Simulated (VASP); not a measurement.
```
CELL_PARAMETERS angstrom
      4.66047     0.00000     0.00000
      0.00000     4.66047     0.00000
      0.00000     0.00000     4.66047
ATOMIC_POSITIONS crystal
  Ag 0.75000 0.25000 0.75000
  Ag 0.25000 0.75000 0.75000
  Ag 0.75000 0.75000 0.25000
  Ag 0.25000 0.25000 0.25000
  O  0.00000 0.00000 0.00000
  O  0.50000 0.50000 0.50000
```

Computed with rev-vdW-DF2, VASP's PBE PAW potentials (set 64) (plane waves; VASP). Run with 520 eV cut-off, 7×7×7 Γ-centred mesh, first-order Methfessel-Paxton smearing of 0.10 eV, potentials Ag O.

Q: Give the stress tensor in GPa (positive for a compressed cell).

A: 
```
5.75  0.00  0.00
0.00  5.75  0.00
0.00  0.00  5.75
```
The pressure is its mean diagonal, 5.75 GPa.

The compound is Ag2O in the cuprite structure. This cell is one point of a volume scan, at 0.94 of the reference volume.
